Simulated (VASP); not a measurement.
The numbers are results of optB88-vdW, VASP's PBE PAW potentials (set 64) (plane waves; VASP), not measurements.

VASP input:

**INCAR**
```
# general
SYSTEM   = Ho
PREC     = Accurate
ENCUT    = 520
LREAL    = .FALSE.
LASPH    = .TRUE.
ICHARG   = 11

# electronic loop
EDIFF    = 1E-7
NELM     = 100
ALGO     = Normal
LMAXMIX  = 6

# smearing
ISMEAR   = 0
SIGMA    = 0.05

# functional
GGA      = BO
LUSE_VDW = .TRUE.
AGGAC    = 0.0
PARAM1   = 0.1833333333
PARAM2   = 0.22

# output
LWAVE    = .FALSE.
LCHARG   = .FALSE.
LORBIT   = 11
```

POSCAR:
```
Ho
1
    1.7860756655    -3.0935738528    -0.0000000000
    1.7860756655     3.0935738528    -0.0000000000
   -0.0000000000     0.0000000000     5.4891749478
Ho
2
Direct
  0.3333330000   0.6666670000   0.2500000000
  0.6666670000   0.3333330000   0.7500000000
```

KPOINTS:
```
k-points along high-symmetry lines
10
Line-mode
Reciprocal
  0.000000   0.000000   0.000000 ! GAMMA
 -0.000000   0.500000   0.000000 ! M

 -0.000000   0.500000   0.000000 ! M
 -0.333333   0.666667   0.000000 ! K

 -0.333333   0.666667   0.000000 ! K
  0.000000   0.000000   0.000000 ! GAMMA

  0.000000   0.000000   0.000000 ! GAMMA
  0.000000   0.000000   0.500000 ! A

  0.000000   0.000000   0.500000 ! A
 -0.000000   0.500000   0.500000 ! L

 -0.000000   0.500000   0.500000 ! L
 -0.333333   0.666667   0.500000 ! H

 -0.333333   0.666667   0.500000 ! H
  0.000000   0.000000   0.500000 ! A

 -0.000000   0.500000   0.500000 ! L
 -0.000000   0.500000   0.000000 ! M

 -0.333333   0.666667   0.500000 ! H
 -0.333333   0.666667   0.000000 ! K
```

POTCAR, in this order: Ho_3 (PBE.64 set). Program: vasp_std. Read from the step before: CHGCAR.

The run wrote:

OSZICAR:
```
       N       E                     dE             d eps       ncg     rms          rms(c)
DAV:   1     0.945741240381E+02    0.94574E+02   -0.83568E+03  2641   0.130E+03
DAV:   2     0.114117794225E+01   -0.93433E+02   -0.91591E+02  3392   0.555E+02
DAV:   3    -0.382023573401E+01   -0.49614E+01   -0.47147E+01  3898   0.954E+01
DAV:   4    -0.402432566710E+01   -0.20409E+00   -0.19468E+00  4053   0.122E+01
DAV:   5    -0.402868544517E+01   -0.43598E-02   -0.41895E-02  3955   0.210E+00
DAV:   6    -0.402882708405E+01   -0.14164E-03   -0.14124E-03  3969   0.303E-01
DAV:   7    -0.402883271594E+01   -0.56319E-05   -0.56311E-05  4017   0.531E-02
DAV:   8    -0.402883293283E+01   -0.21689E-06   -0.21679E-06  3329   0.852E-03
DAV:   9    -0.402883294496E+01   -0.12124E-07   -0.12307E-07  2585   0.225E-03
   1 F= -.40288329E+01 E0= -.40259956E+01  d E =-.567470E-02
```

File OUTCAR:
```
 val. band max:        3.1006079419   @ k =   0.0000   0.3889   0.0000

 cond. band min:       3.1163347190   @ k =   0.0000   0.5000   0.5000



 k-point     1 :       0.0000    0.0000    0.0000
  band No.  band energies     occupation
      1     -21.3267      2.00000
      2     -20.7434      2.00000
      3     -20.7434      2.00000
      4     -20.6198      2.00000
      5     -20.6198      2.00000
      6     -20.5549      2.00000
      7      -2.2851      2.00000
      8       0.8082      2.00000
      9       4.5011      0.00000
     10       4.8484      0.00000
     11       4.8493      0.00000
     12       5.4362      0.00000
     13       5.6203      0.00000

 k-point     2 :       0.0000    0.0556    0.0000
  band No.  band energies     occupation
      1     -21.3199      2.00000
      2     -20.7565      2.00000
      3     -20.7481      2.00000
      4     -20.6339      2.00000
      5     -20.6213      2.00000
      6     -20.5585      2.00000
      7      -2.2096      2.00000
      8       0.8807      2.00000
      9       4.3970      0.00000
     10       4.6447      0.00000
     11       4.9194      0.00000
     12       5.5272      0.00000
     13       5.6283      0.00000

 k-point     3 :       0.0000    0.1111    0.0000
  band No.  band energies     occupation
      1     -21.2998      2.00000
      2     -20.7942      2.00000
      3     -20.7615      2.00000
      4     -20.6740      2.00000
      5     -20.6257      2.00000
      6     -20.5693      2.00000
      7      -1.9879      2.00000
      8       1.0886      2.00000
      9       4.1109      0.00000
     10       4.2585      0.00000
     11       5.1317      0.00000
     12       5.3038      0.00000
     13       5.7612      0.00000

 k-point     4 :       0.0000    0.1667    0.0000
  band No.  band energies     occupation
      1     -21.2675      2.00000
      2     -20.8522      2.00000
      3     -20.7814      2.00000
      4     -20.7340      2.00000
...
```

The 4f electrons are frozen in the core of the lanthanide potential, so 4f levels and their magnetism are missing. Ho is a metal: the band maximum and minimum printed above don't bound a gap, since a partly filled band crosses the Fermi level. The density is held fixed in this step, so its total energy and stress have no physical meaning.

The compound is Ho in the hcp structure. It was relaxed first.
